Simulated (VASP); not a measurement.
# Li3Cu (Im-3m) in VASP: single point with PBE

Aim: the single point of Li3Cu with PBE.

Program: VASP 6.6.1. These are calculated values, not measurements. Logs are shortened: lines on timing, memory, paths and dates and some standing lists are left out, and cuts for length are marked.

### 1 The cell of the first run

Symmetry: Im-3m, No. 229, cubic system. Conventional cell: a = 4.909 Å, b = 4.909 Å, c = 4.909 Å, α = 90.00°, β = 90.00°, γ = 90.00°. Within 3.2 Å of Li (site symmetry 4/mmm) lie 4 Li at 2.45 Å and 2 Cu at 2.45 Å. Cu (site symmetry m-3m) has 6 Li at 2.45 Å within 3.2 Å.

The cell was generated, and may not be a known phase.

### 2 Single point, PBE

File INCAR:

```
SYSTEM = Li3Cu
PREC     = Accurate       ! precision mode
ENCUT    = 750            ! plane-wave cutoff, eV
EDIFF    = 1E-6           ! SCF threshold, eV
ISMEAR   = 0              ! smearing method
SIGMA    = 0.1            ! smearing width, eV
LREAL    = .False.        ! projectors in reciprocal space
LASPH    = .True.         ! aspherical terms in the spheres
NELM     = 120            ! most SCF steps
ALGO     = Normal         ! electronic algorithm
ISIF     = 2              ! what is computed and relaxed
LWAVE    = .False.        ! write WAVECAR
LCHARG   = .False.        ! write CHGCAR
GGA      = PE             ! functional
NBANDS   = 18             ! bands
GGA_COMPAT= .False.
```

File KPOINTS:

```
Automatic mesh
0
Gamma
  6 6 6
  0 0 0
```

File POSCAR:

```
Li3Cu
1.0
   -2.4546254200      2.4546254200      2.4546254200
    2.4546254200     -2.4546254200      2.4546254200
    2.4546254200      2.4546254200     -2.4546254200
Li Cu
3 1
Direct
    0.0000000000      0.5000000000      0.5000000000
    0.5000000000      0.0000000000      0.5000000000
    0.5000000000      0.5000000000      0.0000000000
    0.0000000000      0.0000000000      0.0000000000
```

Potentials or basis: VASP PAW PBE potentials, release 64 (Li_sv, Cu).

Command:

```sh
cat potpaw_PBE.64/Li_sv/POTCAR potpaw_PBE.64/Cu/POTCAR > POTCAR
mpirun -np 1 vasp_std > vasp.out
```

OUTCAR:

```text
SYSTEM = Li3Cu
   PREC = Accurate
   ENCUT = 750
   EDIFF = 1E-6
   ISMEAR = 0
   LREAL = .False.
   LASPH = .True.
   NELM = 120
   ISIF = 2
   GGA = PE

 ion  position               nearest neighbor table
   1  0.000  0.500  0.500-   2 2.45   3 2.45   4 2.45   4 2.45   3 2.45   2 2.45
   2  0.500  0.000  0.500-   1 2.45   3 2.45   4 2.45   3 2.45   4 2.45   1 2.45
   3  0.500  0.500  0.000-   1 2.45   2 2.45   4 2.45   2 2.45   1 2.45   4 2.45
   4  0.000  0.000  0.000-   1 2.45   2 2.45   3 2.45   1 2.45   2 2.45   3 2.45

  LATTYP: Found a body centered cubic cell.
 ALAT       =     4.9092508400

  Lattice vectors:

 A1 = (  -2.4546254200,   2.4546254200,   2.4546254200)
 A2 = (   2.4546254200,  -2.4546254200,   2.4546254200)
 A3 = (   2.4546254200,   2.4546254200,  -2.4546254200)

Analysis of symmetry for initial positions (statically):
=====================================================================
 Subroutine PRICEL returns:
 Original cell was already a primitive cell.

 Routine SETGRP: Setting up the symmetry group for a
 body centered cubic supercell.

 Subroutine GETGRP returns: Found 48 space group operations
 (whereof 48 operations were pure point group operations)
 out of a pool of 48 trial point group operations.

The static configuration has the point symmetry O_h .

Analysis of symmetry for dynamics (positions and initial velocities):
=====================================================================
 Subroutine PRICEL returns:
 Original cell was already a primitive cell.

 Routine SETGRP: Setting up the symmetry group for a
 body centered cubic supercell.

 Subroutine GETGRP returns: Found 48 space group operations
 (whereof 48 operations were pure point group operations)
 out of a pool of 48 trial point group operations.

The dynamic configuration has the point symmetry O_h .

 Subroutine INISYM returns: Found 48 space group operations
 (whereof 48 operations are pure point group operations),
 and found     1 'primitive' translations

----------------------------------------------------------------------------------------

                                     Primitive cell

  volume of cell :      59.1583

  direct lattice vectors                    reciprocal lattice vectors
    -2.454625420  2.454625420  2.454625420     0.000000000  0.203697068  0.203697068
     2.454625420 -2.454625420  2.454625420     0.203697068  0.000000000  0.203697068
     2.454625420  2.454625420 -2.454625420     0.203697068  0.203697068  0.000000000

  length of vectors
     4.251535941  4.251535941  4.251535941     0.288071156  0.288071156  0.288071156

  position of ions in fractional coordinates (direct lattice)
     0.000000000  0.500000000  0.500000000
     0.500000000  0.000000000  0.500000000
     0.500000000  0.500000000  0.000000000
     0.000000000  0.000000000  0.000000000

  ion indices of the primitive-cell ions
   primitive index   ion index
                 1           1
                 2           2
                 3           3
                 4           4

----------------------------------------------------------------------------------------

 KPOINTS: Automatic mesh

Automatic generation of k-mesh.
 Grid dimensions read from file:
 generate k-points for:    6    6    6

 Generating k-lattice:

  Cartesian coordinates                     Fractional coordinates (reciprocal lattice)
     0.000000000  0.033949511  0.033949511     0.166666667  0.000000000  0.000000000
     0.033949511  0.000000000  0.033949511     0.000000000  0.166666667  0.000000000
     0.033949511  0.033949511  0.000000000     0.000000000  0.000000000  0.166666667

  Length of vectors
     0.048011859  0.048011859  0.048011859

  Shift w.r.t. Gamma in fractional coordinates (k-lattice)
     0.000000000  0.000000000  0.000000000

 Subroutine IBZKPT returns following result:
 ===========================================

 Found     16 irreducible k-points:

 Following reciprocal coordinates:
            Coordinates               Weight
  0.000000  0.000000  0.000000      1.000000
  0.166667  0.000000  0.000000     12.000000
  0.333333  0.000000  0.000000     12.000000
  0.500000  0.000000  0.000000      6.000000
  0.166667  0.166667  0.000000     24.000000
  0.333333  0.166667 -0.000000     48.000000
[... 8 lines left out ...]
  0.500000  0.500000  0.333333     12.000000
  0.500000  0.500000  0.500000      1.000000
   k-points           NKPTS =     16   k-points in BZ     NKDIM =     16   number of bands    NBANDS=     18
   number of dos      NEDOS =    301   number of ions     NIONS =      4
   total plane-waves  NPLWV =  64000
   dimension x,y,z NGX =    40 NGY =   40 NGZ =   40
   dimension x,y,z NGXF=    80 NGYF=   80 NGZF=   80
   ions per type =               3   1
   NGX,Y,Z   is equivalent  to a cutoff of  15.64, 15.64, 15.64 a.u.
   NGXF,Y,Z  is equivalent  to a cutoff of  31.28, 31.28, 31.28 a.u.
 SYSTEM =  Li3Cu
   PREC   = accura    normal or accurate (medium, high low for compatibility)
   ISTART =      0    job   : 0-new  1-cont  2-samecut
   ICHARG =      2    charge: 1-file 2-atom 10-const
   ISPIN  =      1    spin polarized calculation?
   LNONCOLLINEAR =      F non collinear calculations
   LSORBIT =      F    spin-orbit coupling
   LASPH  =      T    aspherical Exc in radial PAW
   ENCUT  =  750.0 eV  55.12 Ry    7.42 a.u.   9.49  9.49  9.49*2*pi/ulx,y,z
   NELM   =    120;   NELMIN=  2; NELMDL= -5     # of ELM steps
   EDIFF  = 0.1E-05   stopping-criterion for ELM
   LREAL  =      F    real-space projection
   EDIFFG = 0.1E-04   stopping-criterion for IOM
   NSW    =      0    number of steps for IOM
   IBRION =     -1    ionic relax: 0-MD 1-quasi-New 2-CG
   NFREE  =      0    steps in history (QN), initial steepest desc. (CG)
   ISIF   =      2    stress and relaxation
   ISYM   =      2    0-nonsym 1-usesym 2-fastsym
   POTIM  = 0.5000    time-step for ionic-motion
   TEBEG  =    0.0;   TEEND  =   0.0 temperature during run
   PSTRESS=    0.0 pullay stress
   NELECT =      20.0000    total number of electrons
   NUPDOWN=      -1.0000    fix difference up-down
   EMIN   =  10.00;   EMAX   =-10.00  energy-range for DOS
   EFERMI =   0.00;   METHOD = LEGACY
   ISMEAR =     0;   SIGMA  =   0.10  broadening in eV -4-tet -1-fermi 0-gaus
   EFERMI_NEDOS =   21; number of points for ismear=-14 and -15
   IALGO  =     38    algorithm
   IMIX   =      4    mixing-type and parameters
     AMIX     =   0.40;   BMIX     =  1.00
     AMIX_MAG =   1.60;   BMIX_MAG =  1.00
  volume/ion in A,a.u.               =      14.79        99.80
  Fermi-wavevector in a.u.,A,eV,Ry     =   1.140459  2.155155 17.696367  1.300646
  Thomas-Fermi vector in A             =   2.277161
   LORBIT       =      0    0 simple, 1 ext, 2 COOP (PROOUT), +10 PAW based schemes
   GGA     = PE    functional components
   LHFCALC =     F    Hartree Fock is set to
   AEXX    =    0.0000 exact exchange contribution
   IVDW    =     0    specifies the selected vdW correction
   LEPSILON=     F    determine dielectric tensor
   LRPA    =     F    only Hartree local field effects (RPA)
 non-spin polarized calculation
 Gauss-broadening in eV      SIGMA  =   0.10
  energy-cutoff  :      750.00
  volume of cell :       59.16
 maximum number of plane-waves:      2799
 NGX is ok and might be reduce to    40
   NGX = 19   NGY = 19   NGZ = 19

 number of electron      20.0000005 magnetization

 Free energy of the ion-electron system (eV)
  ---------------------------------------------------
  ext. energy  EPLUGINS =         0.00000000
  ---------------------------------------------------
  free energy    TOTEN  =        -8.74768750 eV

  energy without entropy =       -8.74089841  energy(sigma->0) =       -8.74429295

 E-fermi :   2.3774     XC(G=0):  -8.7309

 val. band max:        2.3495213034   @ k =  -0.3333   0.3333   0.1667
 cond. band min:       2.6810430346   @ k =   0.3333   0.1667   0.1667
 fundamental gap:      0.3315217312
 Fermi energy:         2.3774112331

 k-point     1 :       0.0000    0.0000    0.0000
  band No.  band energies     occupation
      1     -43.8716      2.00000
      2     -43.7803      2.00000
      3     -43.7803      2.00000
      4      -2.6100      2.00000
      5      -0.1240      2.00000
      6      -0.1240      2.00000
[... 10 lines left out ...]
     17      10.0032      0.00000
     18      10.0032      0.00000

 k-point     2 :       0.1667    0.0000    0.0000
  band No.  band energies     occupation
      1     -43.8659      2.00000
      2     -43.7855      2.00000
      3     -43.7806      2.00000
      4      -2.3585      2.00000
      5      -0.1630      2.00000
      6      -0.1482      2.00000
[... 10 lines left out ...]
     17      11.1739      0.00000
     18      11.3098      0.00000

 k-point     3 :       0.3333    0.0000    0.0000
  band No.  band energies     occupation
      1     -43.8513      2.00000
      2     -43.7993      2.00000
      3     -43.7812      2.00000
      4      -1.6635      2.00000
      5      -0.2418      2.00000
      6      -0.1809      2.00000
[... 10 lines left out ...]
     17      12.2480      0.00000
     18      13.6834      0.00000

 k-point     4 :       0.5000    0.0000    0.0000
  band No.  band energies     occupation
      1     -43.8394      2.00000
      2     -43.8107      2.00000
      3     -43.7815      2.00000
      4      -1.1001      2.00000
      5      -0.2814      2.00000
      6      -0.1790      2.00000
[... 207 lines left out ...]
      4      -0.6172      2.00000
      5      -0.1966      2.00000
      6      -0.1935      2.00000
[... 10 lines left out ...]
     17      11.6742      0.00000
     18      12.4556      0.00000

 k-point    15 :       0.5000    0.5000    0.3333
  band No.  band energies     occupation
      1     -43.8383      2.00000
      2     -43.8330      2.00000
      3     -43.7600      2.00000
      4      -0.2464      2.00000
      5      -0.2355      2.00000
      6      -0.1511      2.00000
[... 10 lines left out ...]
     17      11.4498      0.00000
     18      14.4763      0.00000

 k-point    16 :       0.5000    0.5000    0.5000
  band No.  band energies     occupation
      1     -43.8379      2.00000
      2     -43.8379      2.00000
      3     -43.7553      2.00000
      4      -0.2435      2.00000
      5      -0.2435      2.00000
      6       0.0412      2.00000
[... 10 lines left out ...]
     17      11.0535      0.00000
     18      15.3764      0.00000

------------------------ aborting loop because EDIFF is reached ----------------------------------------

  FORCE on cell =-STRESS in cart. coord.  units (eV):
  Direction    XX          YY          ZZ          XY          YZ          ZX
  --------------------------------------------------------------------------------------
  -------------------------------------------------------------------------------------
  Total        0.7696588      0.7696588      0.7696588      0.0000000     -0.0000000     -0.0000000
  in kB       20.8445786     20.8445786     20.8445786      0.0000000     -0.0000000     -0.0000000
  external PRESSURE =      20.8445786 kB  Pullay stress =       0.0000000 kB

 VOLUME and BASIS-vectors are now :
 -----------------------------------------------------------------------------
  energy-cutoff  :      750.00
  volume of cell :       59.16
      direct lattice vectors                 reciprocal lattice vectors
    -2.454625420  2.454625420  2.454625420     0.000000000  0.203697068  0.203697068
     2.454625420 -2.454625420  2.454625420     0.203697068  0.000000000  0.203697068
     2.454625420  2.454625420 -2.454625420     0.203697068  0.203697068  0.000000000

 POSITION                                       TOTAL-FORCE (eV/Angst)
 -----------------------------------------------------------------------------------
      2.45463      0.00000      0.00000         0.000000     -0.000000     -0.000000
      0.00000      2.45463      0.00000        -0.000000     -0.000000      0.000000
      0.00000      0.00000      2.45463        -0.000000      0.000000      0.000000
      0.00000      0.00000      0.00000        -0.000000      0.000000     -0.000000
 -----------------------------------------------------------------------------------
    total drift:                               -0.000000     -0.000000      0.000000

  FREE ENERGIE OF THE ION-ELECTRON SYSTEM (eV)
  ---------------------------------------------------
  free  energy   TOTEN  =        -8.7476874973 eV

  energy  without entropy=       -8.7408984105  energy(sigma->0) =       -8.74429295
```

Wall time 61 s (1 thread of Intel Xeon 8259CL, shared host); peak memory 0.24 GiB.

What came out:

| Item | Value |
| --- | --- |
| Free energy | -8.7477 eV |
| Pressure | 2.1 GPa |
| Band gap on the k mesh | zero (bands 10 and 11 overlap by 4.99 eV) |

The gap in the log of VASP goes by the Fermi energy; the results here count the filled bands.